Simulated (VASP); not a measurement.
# Sc2CO2 (Sc2CO2 MXene monolayer) in VASP: single point with PBE+D3(BJ)

Aim: the single point of Sc2CO2 (Sc2CO2 MXene monolayer) with PBE+D3(BJ).

Everything below comes from runs of VASP 6.6.1. Logs are shortened: lines on timing, memory, paths and dates and some standing lists are left out, and cuts for length are marked.

## Step 1: The cell of the first run

The cell holds a slab with vacuum, 5 atoms: a = 3.209 Å, b = 3.209 Å, c = 22.879 Å, α = 90.00°, β = 90.00°, γ = 120.00°.

## Step 2: Single point, PBE+D3(BJ)

The input, INCAR:

```
PREC = Accurate ; ENCUT = 520
EDIFF = 1E-7 ; ISMEAR = -1
SIGMA = 0.02585 ; LREAL = False
LASPH = True ; NELM = 60
ALGO = Normal ; ISIF = 2
LWAVE = False ; LCHARG = False
LDIPOL = True ; IDIPOL = 3
DIPOL = 0.5 0.5 0.500 ; GGA = PE
IVDW = 12 ; NBANDS = 27
EFIELD = -0.1
```

The input, KPOINTS:

```
regular mesh
0
Gamma
  18 18 1
```

The input, POSCAR:

```
Sc2CO2
1.0
    3.2089864810      0.0000000000      0.0000000000
   -1.6044932405      2.7790638129      0.0000000000
    0.0000000000      0.0000000000     22.8788176312
O Sc C
2 2 1
Direct
    0.3333333333      0.6666666667      0.3933769719
    0.6666666667      0.3333333333      0.6066230281
    0.6666666667      0.3333333333      0.4265840152
    0.3333333333      0.6666666667      0.5734159848
    0.0000000000      0.0000000000      0.5000000000
```

Potentials or basis: VASP PAW PBE potentials, release 64 (O, Sc_sv, C).

Command:

```sh
$ cat potpaw_PBE.64/O/POTCAR potpaw_PBE.64/Sc_sv/POTCAR potpaw_PBE.64/C/POTCAR > POTCAR
$ mpirun -np 1 vasp_std > vasp.out
```

OUTCAR:

```text
PREC = Accurate
   ENCUT = 520
   EDIFF = 1E-7
   ISMEAR = -1
   LREAL = False
   LASPH = True
   NELM = 60
   ISIF = 2
   GGA = PE
   IVDW = 12
 IVDW          = 12

 ion  position               nearest neighbor table
   1  0.333  0.667  0.393-   3 2.00   3 2.00   3 2.00
   2  0.667  0.333  0.607-   4 2.00   4 2.00   4 2.00
   3  0.667  0.333  0.427-   1 2.00   1 2.00   1 2.00   5 2.50   5 2.50   5 2.50
   4  0.333  0.667  0.573-   2 2.00   2 2.00   2 2.00   5 2.50   5 2.50   5 2.50
   5  0.000  0.000  0.500-   3 2.50   4 2.50   4 2.50   3 2.50   3 2.50   4 2.50

  LATTYP: Found a hexagonal cell.
 ALAT       =     3.2089864810
 C/A-ratio  =     7.1296086059

  Lattice vectors:

 A1 = (   3.2089864810,   0.0000000000,   0.0000000000)
 A2 = (  -1.6044932405,   2.7790638129,   0.0000000000)
 A3 = (   0.0000000000,   0.0000000000,  22.8788176312)

Analysis of symmetry for initial positions (statically):
=====================================================================
 Subroutine PRICEL returns:
 Original cell was already a primitive cell.

 Routine SETGRP: Setting up the symmetry group for a
 hexagonal supercell.

 Subroutine GETGRP returns: Found 12 space group operations
 (whereof 12 operations were pure point group operations)
 out of a pool of 24 trial point group operations.

The static configuration has the point symmetry D_3d.

Analysis of symmetry for dynamics (positions and initial velocities):
=====================================================================
 An external electric field (EFIELD) may reduce the allowed symmetry operations
 Subroutine PRICEL returns:
 Original cell was already a primitive cell.

 Routine SETGRP: Setting up the symmetry group for a
 hexagonal supercell.

 Subroutine GETGRP returns: Found  6 space group operations
 (whereof  6 operations were pure point group operations)
 out of a pool of 24 trial point group operations.

The dynamic configuration has the point symmetry C_3v.

 Subroutine INISYM returns: Found  6 space group operations
 (whereof  6 operations are pure point group operations),
 and found     1 'primitive' translations

----------------------------------------------------------------------------------------

                                     Primitive cell

  volume of cell :     204.0328

  direct lattice vectors                    reciprocal lattice vectors
     3.208986481  0.000000000  0.000000000     0.311624872  0.179916703  0.000000000
    -1.604493241  2.779063813  0.000000000     0.000000000  0.359833407  0.000000000
     0.000000000  0.000000000 22.878817631     0.000000000  0.000000000  0.043708552

  length of vectors
     3.208986481  3.208986481 22.878817631     0.359833407  0.359833407  0.043708552

  position of ions in fractional coordinates (direct lattice)
     0.333333333  0.666666667  0.393376972
     0.666666667  0.333333333  0.606623028
     0.666666667  0.333333333  0.426584015
     0.333333333  0.666666667  0.573415985
     0.000000000  0.000000000  0.500000000

  ion indices of the primitive-cell ions
   primitive index   ion index
                 1           1
                 2           2
                 3           3
                 4           4
                 5           5

----------------------------------------------------------------------------------------

 KPOINTS: regular mesh

Automatic generation of k-mesh.
 Grid dimensions read from file:
 generate k-points for:   18   18    1

 Generating k-lattice:

  Cartesian coordinates                     Fractional coordinates (reciprocal lattice)
     0.017312493  0.009995372  0.000000000     0.055555556  0.000000000  0.000000000
     0.000000000  0.019990745  0.000000000     0.000000000  0.055555556  0.000000000
     0.000000000  0.000000000  0.043708552     0.000000000  0.000000000  1.000000000

  Length of vectors
     0.019990745  0.019990745  0.043708552

  Shift w.r.t. Gamma in fractional coordinates (k-lattice)
     0.000000000  0.000000000  0.000000000

 Subroutine IBZKPT returns following result:
 ===========================================

 Found     37 irreducible k-points:

 Following reciprocal coordinates:
            Coordinates               Weight
  0.000000  0.000000  0.000000      1.000000
  0.055556 -0.000000  0.000000      6.000000
  0.111111 -0.000000  0.000000      6.000000
  0.166667 -0.000000  0.000000      6.000000
  0.222222 -0.000000  0.000000      6.000000
  0.277778  0.000000  0.000000      6.000000
[... 16 lines left out ...]
  0.333333  0.111111  0.000000     12.000000
  0.388889  0.111111  0.000000     12.000000
 [... further k-points ...]
   k-points           NKPTS =     37   k-points in BZ     NKDIM =     37   number of bands    NBANDS=     27
   number of dos      NEDOS =    301   number of ions     NIONS =      5
   total plane-waves  NPLWV = 103680
   dimension x,y,z NGX =    24 NGY =   24 NGZ =  180
   dimension x,y,z NGXF=    48 NGYF=   48 NGZF=  360
   ions per type =               2   2   1
   NGX,Y,Z   is equivalent  to a cutoff of  12.43, 12.43, 13.08 a.u.
   NGXF,Y,Z  is equivalent  to a cutoff of  24.87, 24.87, 26.16 a.u.
 SYSTEM =  unknown system
   PREC   = accura    normal or accurate (medium, high low for compatibility)
   ISTART =      0    job   : 0-new  1-cont  2-samecut
   ICHARG =      2    charge: 1-file 2-atom 10-const
   ISPIN  =      1    spin polarized calculation?
   LNONCOLLINEAR =      F non collinear calculations
   LSORBIT =      F    spin-orbit coupling
   LASPH  =      T    aspherical Exc in radial PAW
   ENCUT  =  520.0 eV  38.22 Ry    6.18 a.u.   5.97  5.97 42.54*2*pi/ulx,y,z
   NELM   =     60;   NELMIN=  2; NELMDL= -5     # of ELM steps
   EDIFF  = 0.1E-06   stopping-criterion for ELM
   LREAL  =      F    real-space projection
   EDIFFG = 0.1E-05   stopping-criterion for IOM
   NSW    =      0    number of steps for IOM
   IBRION =     -1    ionic relax: 0-MD 1-quasi-New 2-CG
   NFREE  =      0    steps in history (QN), initial steepest desc. (CG)
   ISIF   =      2    stress and relaxation
   ISYM   =      2    0-nonsym 1-usesym 2-fastsym
   POTIM  = 0.5000    time-step for ionic-motion
   TEBEG  =    0.0;   TEEND  =   0.0 temperature during run
   PSTRESS=    0.0 pullay stress
   NELECT =      38.0000    total number of electrons
   NUPDOWN=      -1.0000    fix difference up-down
   EMIN   =  10.00;   EMAX   =-10.00  energy-range for DOS
   EFERMI =   0.00;   METHOD = LEGACY
   ISMEAR =    -1;   SIGMA  =   0.03  broadening in eV -4-tet -1-fermi 0-gaus
   EFERMI_NEDOS =   21; number of points for ismear=-14 and -15
   IALGO  =     38    algorithm
   IMIX   =      4    mixing-type and parameters
     AMIX     =   0.40;   BMIX     =  1.00
     AMIX_MAG =   1.60;   BMIX_MAG =  1.00
  volume/ion in A,a.u.               =      40.81       275.38
  Fermi-wavevector in a.u.,A,eV,Ry     =   0.934909  1.766722 11.892240  0.874055
  Thomas-Fermi vector in A             =   2.061762
   LORBIT       =      0    0 simple, 1 ext, 2 COOP (PROOUT), +10 PAW based schemes
   GGA     = PE    functional components
   LHFCALC =     F    Hartree Fock is set to
   AEXX    =    0.0000 exact exchange contribution
   IVDW    =    12    specifies the selected vdW correction
   LEPSILON=     F    determine dielectric tensor
   LRPA    =     F    only Hartree local field effects (RPA)
 non-spin polarized calculation
  energy-cutoff  :      520.00
  volume of cell :      204.03
 maximum number of plane-waves:      5556
 NGX is ok and might be reduce to    24
   NGX = 11   NGY = 11   NGZ = 85

 dipolmoment           0.000000      0.000000      0.000000 electrons x Angstroem

 number of electron      37.9999992 magnetization

 dipolmoment           0.000000      0.000000     -0.028380 electrons x Angstroem

 Free energy of the ion-electron system (eV)
  ---------------------------------------------------
  ext. energy  EPLUGINS =         0.00000000
  ---------------------------------------------------
  free energy    TOTEN  =       -40.44003547 eV

  energy without entropy =      -40.43198965  energy(sigma->0) =      -40.43601256

 E-fermi :  -3.5125     XC(G=0):  -3.8097

 val. band max:       -3.5143894877   @ k =   0.2222   0.0556   0.0000
 cond. band min:      -3.5123302896   @ k =   0.1111   0.0556   0.0000
 fundamental gap:      0.0020591981
 Fermi energy:        -3.5125342989

 k-point     1 :       0.0000    0.0000    0.0000
  band No.  band energies     occupation
      1     -51.3864      2.00000
      2     -51.3507      2.00000
      3     -30.1692      2.00000
      4     -30.0954      2.00000
      5     -29.8412      2.00000
      6     -29.8412      2.00000
[... 19 lines left out ...]
     26       1.8282      0.00000
     27       1.9848      0.00000

 k-point     2 :       0.0556   -0.0000    0.0000
  band No.  band energies     occupation
      1     -51.3844      2.00000
      2     -51.3488      2.00000
      3     -30.1662      2.00000
      4     -30.0944      2.00000
      5     -29.8603      2.00000
      6     -29.8447      2.00000
[... 19 lines left out ...]
     26       1.8062      0.00000
     27       2.0395      0.00000

 k-point     3 :       0.1111   -0.0000    0.0000
  band No.  band energies     occupation
      1     -51.3787      2.00000
      2     -51.3431      2.00000
      3     -30.1584      2.00000
      4     -30.0933      2.00000
      5     -29.9136      2.00000
      6     -29.8778      2.00000
[... 19 lines left out ...]
     26       1.7542      0.00000
     27       2.1922      0.00000

 k-point     4 :       0.1667   -0.0000    0.0000
  band No.  band energies     occupation
      1     -51.3700      2.00000
      2     -51.3344      2.00000
      3     -30.1519      2.00000
      4     -30.1018      2.00000
      5     -29.9878      2.00000
      6     -29.9474      2.00000
[... 19 lines left out ...]
     26       1.8511      0.00000
     27       2.4384      0.00000

 k-point     5 :       0.2222   -0.0000    0.0000
  band No.  band energies     occupation
      1     -51.3593      2.00000
      2     -51.3238      2.00000
      3     -30.1765      2.00000
      4     -30.1408      2.00000
      5     -30.0527      2.00000
      6     -29.9927      2.00000
[... 19 lines left out ...]
     26       1.9076      0.00000
     27       2.7828      0.00000

 k-point     6 :       0.2778    0.0000    0.0000
  band No.  band energies     occupation
      1     -51.3479      2.00000
      2     -51.3124      2.00000
      3     -30.2584      2.00000
      4     -30.2207      2.00000
      5     -30.0632      2.00000
      6     -29.9993      2.00000
[... 444 lines left out ...]
      1     -51.3444      2.00000
      2     -51.3089      2.00000
      3     -30.2696      2.00000
      4     -30.2324      2.00000
      5     -30.0590      2.00000
      6     -29.9970      2.00000
[... 19 lines left out ...]
     26       1.7728      0.00000
     27       3.0167      0.00000

 k-point    22 :       0.2778    0.1111    0.0000
  band No.  band energies     occupation
      1     -51.3343      2.00000
      2     -51.2988      2.00000
      3     -30.3495      2.00000
      4     -30.3122      2.00000
      5     -30.0451      2.00000
      6     -29.9909      2.00000
[... 19 lines left out ...]
     26       1.8173      0.00000
     27       2.7471      0.00000

 k-point    23 :       0.3333    0.1111    0.0000
  band No.  band energies     occupation
      1     -51.3260      2.00000
      2     -51.2906      2.00000
      3     -30.4158      2.00000
      4     -30.3782      2.00000
      5     -30.0309      2.00000
      6     -29.9863      2.00000
[... 19 lines left out ...]
     26       1.9163      0.00000
     27       2.4819      0.00000

 k-point    24 :       0.3889    0.1111    0.0000
  band No.  band energies     occupation
      1     -51.3206      2.00000
      2     -51.2852      2.00000
      3     -30.4590      2.00000
      4     -30.4213      2.00000
      5     -30.0210      2.00000
      6     -29.9934      2.00000
[... 19 lines left out ...]
     26       1.8772      0.00000
     27       2.3893      0.00000

 [... further k-points ...]

------------------------ aborting loop because EDIFF is reached ----------------------------------------

 vacuum level on the upper side and lower side of the slab       (xc-potential included)         0.751        -0.926

 Edisp (eV)   -0.88361

 E8    (eV) :    -0.3862

  FORCE on cell =-STRESS in cart. coord.  units (eV):
  Direction    XX          YY          ZZ          XY          YZ          ZX
  --------------------------------------------------------------------------------------
  -------------------------------------------------------------------------------------
  Total       0.38111     0.38111     0.18268     0.00000    -0.00000    -0.00000
  in kB       2.99272     2.99272     1.43453     0.00000    -0.00000    -0.00000
  external pressure =        2.47 kB  Pullay stress =        0.00 kB

 VOLUME and BASIS-vectors are now :
 -----------------------------------------------------------------------------
  energy-cutoff  :      520.00
  volume of cell :      204.03
      direct lattice vectors                 reciprocal lattice vectors
     3.208986481  0.000000000  0.000000000     0.311624872  0.179916703  0.000000000
    -1.604493241  2.779063813  0.000000000     0.000000000  0.359833407  0.000000000
     0.000000000  0.000000000 22.878817631     0.000000000  0.000000000  0.043708552

 POSITION                                       TOTAL-FORCE (eV/Angst)
 -----------------------------------------------------------------------------------
     -0.00000      1.85271      9.00000        -0.000000      0.000000     -0.130618
      1.60449      0.92635     13.87882        -0.000000      0.000000      0.057431
      1.60449      0.92635      9.75974         0.000000     -0.000000      0.105868
     -0.00000      1.85271     13.11908         0.000000      0.000000     -0.015940
      0.00000      0.00000     11.43941        -0.000000      0.000000     -0.016742
 -----------------------------------------------------------------------------------
    total drift:                               -0.000000     -0.000000      0.000003

  FREE ENERGIE OF THE ION-ELECTRON SYSTEM (eV)
  ---------------------------------------------------
  free  energy   TOTEN  =       -41.3236428172 eV

  energy  without entropy=      -41.3155969917  energy(sigma->0) =      -41.31961990

 vacuum level on the upper side and lower side of the slab         3.776         2.111
```

Run time: 5.6 min. Hardware: 1 thread of Intel Xeon Platinum 8259CL at 2.50GHz (Skylake/Cascade Lake), shared host; peak memory 0.44 GiB.

Results:

```yaml
Free_energy: -41.3236 eV
Largest_force: 0.131 eV/Å
Band_gap_on_the_k_mesh: zero (band 19 reaches -1.79 eV, above the bottom of band 20 at -4.45 eV)
Dispersion_energy_per_atom: -0.177 eV
```

Forces on the atoms (eV/Å):
```
O    0.000  0.000 -0.131
O    0.000  0.000  0.057
Sc   0.000  0.000  0.106
Sc   0.000  0.000 -0.016
C    0.000  0.000 -0.017
```

Levels at points of the mesh, in eV from the Fermi level:
```tsv
k point	band 15	band 16	band 17	band 18	band 19	band 20	band 21	band 22	band 23	band 24
(0.00, 0.00, 0.00)	-3.05	-3.05	-2.77	-0.27	1.73	1.73	4.14	4.14	4.50	4.50
(0.50, 0.00, 0.00)	-2.48	-2.41	-2.01	-1.50	-0.66	0.46	3.79	4.54	4.62	5.17
```
